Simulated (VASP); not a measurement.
Calculation: PBEsol GGA, VASP's PBE PAW potentials (set 64) (plane waves; VASP 6.6.1).

The input files of a VASP run:

**INCAR**
```
! general
SYSTEM  = NbTl3Se4
PREC    = Accurate
ENCUT   = 300   ! plane-wave cut-off (eV)
LREAL   = .False.
LASPH   = .True.   ! aspherical one-centre terms

! electronic loop
EDIFF   = 1E-6   ! SCF stop (eV)
NELM    = 100   ! most electronic steps
ALGO    = Normal
LMAXMIX = 4

! smearing
ISMEAR  = 0
SIGMA   = 0.01

! functional
GGA     = PS

! ions
ISIF    = 2

! output
LWAVE   = .False.
LCHARG  = .False.
```

**POSCAR**
```
NbTl3Se4
1
   -3.9787550000     3.9787550000     3.9787550000
    3.9787550000    -3.9787550000     3.9787550000
    3.9787550000     3.9787550000    -3.9787550000
Nb Tl Se
1 3 4
Direct
  0.0000000000   0.0000000000   0.0000000000
  0.5000000000   0.5000000000   0.0000000000
  0.0000000000   0.5000000000   0.5000000000
  0.5000000000   0.0000000000   0.5000000000
  0.6497000000   0.6497000000   0.6497000000
  0.3503000000   0.0000000000   0.0000000000
  0.0000000000   0.0000000000   0.3503000000
  0.0000000000   0.3503000000   0.0000000000
```

KPOINTS:
```
kpoints
0
gamma
  3 3 3
```

POTCAR, in this order: Nb_sv Tl_d Se (PBE.64 set). Program: vasp_std.

At this cut-off the stress carries a Pulay error, which pulls relaxed volumes low.

Question: Predict the energy per atom (σ→0), pressure, largest force.

Answer: 
```json
{
 "energy per atom (σ→0)": "-4.789 eV/atom",
 "pressure": "-1.94 GPa",
 "largest_force": "0.134 eV/Å"
}
```

File OSZICAR:
```
...
DAV:   8    -0.383054450920E+02    0.94397E-01   -0.48899E-01   446   0.278E+00    0.123E+00
DAV:   9    -0.383092596832E+02   -0.38146E-02   -0.58116E-02   488   0.947E-01    0.414E-01
DAV:  10    -0.383082731765E+02    0.98651E-03   -0.59954E-03   496   0.350E-01    0.149E-01
DAV:  11    -0.383083863277E+02   -0.11315E-03   -0.88066E-04   488   0.135E-01    0.342E-02
DAV:  12    -0.383083913605E+02   -0.50329E-05   -0.48429E-05   504   0.260E-02    0.231E-02
DAV:  13    -0.383083890357E+02    0.23248E-05   -0.23023E-05   464   0.257E-02    0.765E-03
DAV:  14    -0.383083897711E+02   -0.73545E-06   -0.26440E-06   344   0.886E-03
   1 F= -.38308390E+02 E0= -.38308390E+02  d E =-.132422E-25
```

The structure comes from a computed database's NbTl3Se4 entry (I-43m); how it stands against other phases isn't given here. The cell was not relaxed at this level.
